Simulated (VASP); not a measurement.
A run of VASP 6.6.1 is set up as follows.

File INCAR:

```
SYSTEM = B2Rh
ALGO = Normal ; EDIFF = 1E-6
ENCUT = 800 ; ISIF = 2
ISMEAR = -1 ; IVDW = 1
LASPH = .True. ; LCHARG = .True.
LELF = .True. ; LMIXTAU = .True.
LREAL = .False. ; LWAVE = .False.
METAGGA = TPSS ; NELM = 100
PREC = Accurate ; SIGMA = 0.02
```

KPOINTS

```
k-points
0
Gamma
  7 7 7
  0 0 0
```

The input POSCAR:

```
B2Rh
1.0
    0.0000000000      3.1169279700      3.1169279700
    3.1169279700      0.0000000000      3.1169279700
    3.1169279700      3.1169279700      0.0000000000
B Rh
4 2
Direct
    0.6250000000      0.1250000000      0.6250000000
    0.6250000000      0.6250000000      0.1250000000
    0.1250000000      0.6250000000      0.6250000000
    0.6250000000      0.6250000000      0.6250000000
    0.2500000000      0.2500000000      0.2500000000
    0.0000000000      0.0000000000      0.0000000000
```

Potentials or basis: VASP PAW PBE potentials, release 64 (B_GW, Rh_GW).

Launch:

```bash
$ cat potpaw_PBE.64/B_GW/POTCAR potpaw_PBE.64/Rh_GW/POTCAR > POTCAR
$ mpirun -np 1 vasp_std > vasp.out
```

**Question.** What does it give for the dispersion energy per atom?

**Answer.** -0.449 eV.

**Question.** Predict the band gap on the k mesh.

**Answer.** None (metal or under the smearing width).

Caveat: atom-pairwise D2, TS and ULG terms overbind metals.

The VASP run behind this (6 atoms in its input) took 3.2 min of wall time on one MPI rank of AMD EPYC 9R45 (Zen 5). The host was shared with other jobs, which can slow a run.
